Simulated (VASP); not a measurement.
All values below come from optB86b-vdW, VASP's PBE PAW potentials (set 64) (plane waves; VASP).

The input files of a VASP run:

File KPOINTS:
```
Automatic mesh
0
Gamma
7 7 7
0 0 0
```

File POSCAR:
```
SrTe
4.7965610
  0.0000000000   0.7071067782   0.7071067782
  0.7071067782   0.0000000000   0.7071067782
  0.7071067782   0.7071067782   0.0000000000
Sr Te
1 1
Cart
  0.7071067782   0.0000000000   0.7071067782
  0.7071067782   0.7071067782   0.7071067782
```

### INCAR
```
AGGAC = 0.0
ALGO = Normal
EDIFF = 1E-7
ENCUT = 520
GGA = MK
ISIF = 2
ISMEAR = 0
LASPH = T
LCHARG = F
LMAXMIX = 4
LREAL = F
LUSE_VDW = T
LWAVE = F
NELM = 100
PARAM1 = 0.1234
PARAM2 = 1.0
PREC = Accurate
SIGMA = 0.05
SYSTEM = SrTe
```

POTCAR, in this order: Sr_sv Te (PBE.64 set). Program: vasp_std.

Output

### OSZICAR
```
       N       E                     dE             d eps       ncg     rms          rms(c)
DAV:   1     0.763395463082E+02    0.76340E+02   -0.70353E+03   480   0.116E+03
DAV:   2     0.238775879937E+00   -0.76101E+02   -0.71716E+02   572   0.205E+02
DAV:   3    -0.425679235764E+01   -0.44956E+01   -0.44715E+01   732   0.447E+01
DAV:   4    -0.442282739540E+01   -0.16604E+00   -0.16585E+00   712   0.775E+00
DAV:   5    -0.442504833397E+01   -0.22209E-02   -0.22208E-02   664   0.940E-01    0.140E+01
DAV:   6    -0.429911407608E+01    0.12593E+00   -0.25936E-01   596   0.273E+00    0.848E+00
DAV:   7    -0.430456609741E+01   -0.54520E-02   -0.27511E-01   696   0.318E+00    0.106E+00
DAV:   8    -0.430359103380E+01    0.97506E-03   -0.32723E-02   596   0.892E-01    0.267E-01
DAV:   9    -0.430391782736E+01   -0.32679E-03   -0.11390E-03   616   0.250E-01    0.909E-02
DAV:  10    -0.430416633687E+01   -0.24851E-03   -0.22503E-04   568   0.109E-01    0.203E-02
DAV:  11    -0.430419420010E+01   -0.27863E-04   -0.31161E-05   628   0.385E-02    0.271E-02
DAV:  12    -0.430419572060E+01   -0.15205E-05   -0.28298E-06   680   0.906E-03    0.426E-03
DAV:  13    -0.430419598191E+01   -0.26131E-06   -0.88730E-07   608   0.532E-03    0.115E-03
DAV:  14    -0.430419596046E+01    0.21448E-07   -0.71264E-08   416   0.172E-03
   1 F= -.43041960E+01 E0= -.43041960E+01  d E =-.786703E-18
```

**OUTCAR**
```
------------------------ aborting loop because EDIFF is reached ----------------------------------------
  FORCE on cell =-STRESS in cart. coord.  units (eV):
  Direction    XX          YY          ZZ          XY          YZ          ZX
  --------------------------------------------------------------------------------------
  Total       -0.8862351     -0.8862351     -0.8862351     -0.0000000     -0.0000000     -0.0000000
  in kB      -18.1963630    -18.1963630    -18.1963630     -0.0000000     -0.0000000     -0.0000000
  external PRESSURE =     -18.1963630 kB  Pullay stress =       0.0000000 kB
  volume of cell :       78.03
      direct lattice vectors                 reciprocal lattice vectors
     0.000000000  3.391680795  3.391680795    -0.147419533  0.147419533  0.147419533
     3.391680795  0.000000000  3.391680795     0.147419533 -0.147419533  0.147419533
     3.391680795  3.391680795  0.000000000     0.147419533  0.147419533 -0.147419533
 POSITION                                       TOTAL-FORCE (eV/Angst)
 -----------------------------------------------------------------------------------
      0.00000      0.00000      0.00000        -0.000000      0.000000     -0.000000
      3.39168      3.39168      3.39168         0.000000     -0.000000      0.000000
 -----------------------------------------------------------------------------------
    total drift:                                0.000000      0.000000      0.000000
  FREE ENERGIE OF THE ION-ELECTRON SYSTEM (eV)
  ---------------------------------------------------
  free  energy   TOTEN  =        -4.3041959605 eV

  energy  without entropy=       -4.3041959605  energy(sigma->0) =       -4.30419596
```
(Selected blocks of OUTCAR.)

The compound is SrTe in the rock salt structure. This cell is one point of a volume scan, at 1.06 of the reference volume.
